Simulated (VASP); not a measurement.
Method: PBE GGA, VASP's PBE PAW potentials (set 64) (plane waves; VASP 6.6.1).

VASP ran on this input.

**KPOINTS**
```
Automatic mesh
0
Gamma
  4 3 4
```

**INCAR**
```
# general
SYSTEM =LaScO3
PREC   =Accurate
ENCUT  =520
LREAL  =Auto
LASPH  =.TRUE.

# electronic loop
EDIFF  =1E-6
NELM   =100
ALGO   =Normal
LMAXMIX=6

# smearing
ISMEAR =0
SIGMA  =0.01

# functional
GGA    =PE

# ions
ISIF   =2

# output
LWAVE  =.FALSE.
LCHARG =.FALSE.
```

**POSCAR**
```
LaScO3
1.0
  5.6642450000   0.0000000000   0.0000000000
  0.0000000000   7.9078060000   0.0000000000
  0.0000000000   0.0000000000   5.5486190000
La Sc O
4 4 12
Cartesian
  5.4115063881   1.9769515000   0.0635871737
  0.2527386119   5.9308545000   5.4850318263
  3.0848611119   5.9308545000   2.8378966737
  2.5793838881   1.9769515000   2.7107223263
  2.8321225000   0.0000000000   0.0000000000
  0.0000000000   0.0000000000   2.7743095000
  0.0000000000   3.9539030000   2.7743095000
  2.8321225000   3.9539030000   0.0000000000
  3.0234040536   1.9769515000   4.9908718181
  2.6408409463   5.9308545000   0.5577471819
  5.4729634464   5.9308545000   2.2165623181
  0.1912815537   1.9769515000   3.3320566819
  1.6782025086   7.4845802229   3.9041193008
  3.9860424914   0.4232257771   1.6444996992
  1.1539199914   0.4232257771   1.1298098008
  4.5103250086   7.4845802229   4.4188091992
  4.5103250086   4.3771287771   4.4188091992
  1.1539199914   3.5306772229   1.1298098008
  3.9860424914   3.5306772229   1.6444996992
  1.6782025086   4.3771287771   3.9041193008
```

POTCAR, in this order: La Sc_sv O (PBE.64 set). Program: vasp_std.

Output

File OSZICAR:
```
       N       E                     dE             d eps       ncg     rms          rms(c)
DAV:   1     0.313103924549E+04    0.31310E+04   -0.60696E+04  3632   0.256E+03
DAV:   2     0.960518773456E+03   -0.21705E+04   -0.20538E+04  4264   0.788E+02
DAV:   3     0.204935715924E+03   -0.75558E+03   -0.70242E+03  5552   0.413E+02
DAV:   4    -0.109151859794E+03   -0.31409E+03   -0.30208E+03  5720   0.204E+02
DAV:   5    -0.197203327863E+03   -0.88051E+02   -0.87456E+02  6592   0.935E+01    0.413E+01
DAV:   6    -0.171317513676E+03    0.25886E+02   -0.15702E+02  5720   0.658E+01    0.177E+01
DAV:   7    -0.173838043000E+03   -0.25205E+01   -0.33337E+01  6728   0.296E+01    0.972E+00
DAV:   8    -0.175222358967E+03   -0.13843E+01   -0.26634E+01  6336   0.223E+01    0.917E+00
DAV:   9    -0.173517019782E+03    0.17053E+01   -0.12509E+01  6032   0.158E+01    0.664E-01
DAV:  10    -0.173605252669E+03   -0.88233E-01   -0.88778E-01  6528   0.614E+00    0.929E-01
DAV:  11    -0.173613097448E+03   -0.78448E-02   -0.13997E-01  6904   0.216E+00    0.485E-01
DAV:  12    -0.173616112527E+03   -0.30151E-02   -0.28336E-02  6680   0.104E+00    0.469E-01
DAV:  13    -0.173614183359E+03    0.19292E-02   -0.29468E-02  6536   0.921E-01    0.793E-02
DAV:  14    -0.173614487013E+03   -0.30365E-03   -0.41010E-03  6784   0.397E-01    0.522E-02
DAV:  15    -0.173614534612E+03   -0.47599E-04   -0.94411E-04  6848   0.187E-01    0.215E-02
DAV:  16    -0.173614552420E+03   -0.17808E-04   -0.25463E-04  6864   0.836E-02    0.840E-03
DAV:  17    -0.173614555421E+03   -0.30007E-05   -0.72841E-05  5816   0.453E-02    0.480E-03
DAV:  18    -0.173614558015E+03   -0.25940E-05   -0.32018E-05  6232   0.291E-02    0.575E-03
DAV:  19    -0.173614558084E+03   -0.68916E-07   -0.70474E-06  3816   0.193E-02
   1 F= -.17361456E+03 E0= -.17361456E+03  d E =-.468034E-47
```

OUTCAR:
```
------------------------ aborting loop because EDIFF is reached ----------------------------------------
  FORCE on cell =-STRESS in cart. coord.  units (eV):
  Direction    XX          YY          ZZ          XY          YZ          ZX
  --------------------------------------------------------------------------------------
  Total       25.8455595     25.2045191     26.7680353      0.0000000      0.0000000      0.0000000
  in kB      166.6148011    162.4822998    172.5615917      0.0000000      0.0000000      0.0000000
  external PRESSURE =     167.2195642 kB  Pullay stress =       0.0000000 kB
  volume of cell :      248.53
      direct lattice vectors                 reciprocal lattice vectors
     5.664245000  0.000000000  0.000000000     0.176546036  0.000000000  0.000000000
     0.000000000  7.907806000  0.000000000     0.000000000  0.126457326  0.000000000
     0.000000000  0.000000000  5.548619000     0.000000000  0.000000000  0.180225025
  FREE ENERGIE OF THE ION-ELECTRON SYSTEM (eV)
  ---------------------------------------------------
  free  energy   TOTEN  =      -173.6145580836 eV

  energy  without entropy=     -173.6145580836  energy(sigma->0) =     -173.61455808
```
(Selected blocks of OUTCAR.)

The structure comes from a computed database's LaScO3 entry; how it stands against other phases isn't given here. The cell was not relaxed at this level. The run is one of a series of settings (ENCUT = 520 against the base run), some of them coarse on purpose.
